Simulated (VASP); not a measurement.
Level of theory: PBEsol GGA, VASP's PBE PAW potentials (set 64) (plane waves; VASP 6.6.1).

VASP ran on this input.

KPOINTS:
```
k-points along high-symmetry lines
12
Line-mode
Reciprocal
  0.000000   0.000000   0.000000 ! GAMMA
  0.000000   0.000000  -0.500000 ! T

  0.000000   0.000000  -0.500000 ! T
 -0.328125   0.328125  -0.500000 ! H_2

 -0.343750   0.328125  -0.187500 ! H_0
  0.000000   0.500000   0.500000 ! L

  0.000000   0.500000   0.500000 ! L
  0.000000   0.000000   0.000000 ! GAMMA

  0.000000   0.000000   0.000000 ! GAMMA
 -0.335938   0.335938   0.000000 ! S_0

 -0.335938   0.328125  -0.343750 ! S_2
 -0.500000   0.000000  -1.000000 ! F

 -0.500000   0.000000  -1.000000 ! F
  0.000000   0.000000   0.000000 ! GAMMA
```

POSCAR:
```
ScV3N4
1
    0.0000000000     2.0844919301     2.0844919301
    2.0844919301     0.0000000000     2.0844919301
    8.3051542586     8.3051542586     0.0328134620
V N Sc
3 4 1
Direct
  0.9856642561   0.9856642561   0.0107518079
  0.0000000000   1.0000000000   0.2500000000
  0.0143357439   0.0143357439   0.4892481921
  0.4910369753   0.4910369753   0.1317222685
  0.5089630247   0.5089630247   0.3682777315
  0.5209548036   0.5209548036   0.6092838974
  0.4790451964   0.4790451964   0.8907161026
  0.0000000000   1.0000000000   0.7500000000
```

### INCAR
```
SYSTEM = ScV3N4
PREC = Accurate; ENCUT = 520; LREAL = .FALSE.
LASPH = .TRUE.; ICHARG = 11
EDIFF = 1E-7; NELM = 100; ALGO = Normal
LMAXMIX = 4
ISMEAR = 0; SIGMA = 0.05
GGA = PS
LWAVE = .FALSE.; LCHARG = .FALSE.; LORBIT = 11
```

POTCAR, in this order: V_sv N Sc_sv (PBE.64 set). Program: vasp_std. Read from the step before: CHGCAR.

The run wrote:

### OSZICAR
```
       N       E                     dE             d eps       ncg     rms          rms(c)
DAV:   1     0.102406414216E+04    0.10241E+04   -0.38452E+04  7064   0.198E+03
DAV:   2     0.292759108597E+02   -0.99479E+03   -0.98216E+03  7072   0.659E+02
DAV:   3    -0.695618112758E+02   -0.98838E+02   -0.95413E+02 10198   0.189E+02
DAV:   4    -0.775007998152E+02   -0.79390E+01   -0.76770E+01 11024   0.543E+01
DAV:   5    -0.779080239457E+02   -0.40722E+00   -0.38036E+00  9328   0.790E+00
DAV:   6    -0.779302088336E+02   -0.22185E-01   -0.21890E-01 11360   0.185E+00
DAV:   7    -0.779312187948E+02   -0.10100E-02   -0.99744E-03  9704   0.234E-01
DAV:   8    -0.779312945180E+02   -0.75723E-04   -0.75243E-04 10552   0.464E-02
DAV:   9    -0.779313009799E+02   -0.64619E-05   -0.64208E-05  7104   0.850E-03
DAV:  10    -0.779313015860E+02   -0.60612E-06   -0.60178E-06  6184   0.247E-03
DAV:  11    -0.779313016402E+02   -0.54228E-07   -0.54965E-07  6024   0.960E-04
   1 F= -.77931302E+02 E0= -.77928702E+02  d E =-.519863E-02
```

### OUTCAR
```
 val. band max:       10.6008887746   @ k =  -0.1193   0.1193  -0.5000

 cond. band min:      10.6114334639   @ k =  -0.4702   0.0597  -0.8807



 k-point     1 :       0.0000    0.0000    0.0000
  band No.  band energies     occupation
      1     -54.3908      2.00000
      2     -54.2534      2.00000
      3     -54.2448      2.00000
      4     -38.1113      2.00000
      5     -28.5607      2.00000
      6     -28.2076      2.00000
      7     -28.2012      2.00000
      8     -28.2012      2.00000
      9     -28.1068      2.00000
     10     -28.1068      2.00000
     11     -28.1009      2.00000
     12     -28.1009      2.00000
     13     -28.0898      2.00000
     14     -17.1494      2.00000
     15     -16.4702      2.00000
     16     -16.4702      2.00000
     17      -6.8749      2.00000
     18      -5.5919      2.00000
     19      -5.1037      2.00000
     20      -3.7081      2.00000
     21       2.3157      2.00000
     22       4.6712      2.00000
     23       4.6712      2.00000
     24       4.9780      2.00000
     25       5.4673      2.00000
     26       5.9248      2.00000
     27       5.9248      2.00000
     28       6.7965      2.00000
     29       6.7965      2.00000
     30       8.8464      2.00000
     31       8.8464      2.00000
     32       8.9117      2.00000
     33       9.3969      2.00000
     34       9.3969      2.00000
     35       9.8168      2.00000
     36      10.3679      2.00000
     37      10.3679      2.00000
     38      10.9623      0.00000
     39      10.9624      0.00000
     40      11.0618      0.00000
     41      11.1908      0.00000
     42      11.2945      0.00000

 k-point     2 :       0.0000    0.0000   -0.0455
  band No.  band energies     occupation
      1     -54.3908      2.00000
      2     -54.2534      2.00000
      3     -54.2448      2.00000
      4     -38.1113      2.00000
      5     -28.5607      2.00000
      6     -28.2076      2.00000
      7     -28.2012      2.00000
...
```

ScV3N4 is a metal in this run. The "val. band max" and "cond. band min" lines only give the levels just below and above the Fermi level at the k-points of the path, so their small difference is no band gap.

The density is held fixed in this step, so its total energy and stress have no physical meaning.

The structure was generated: ScV3N4 was put into an ordered model structure (R-3m), which need not be its known phase. It was relaxed first. The run is not spin-polarised, so no magnetic state was tried.
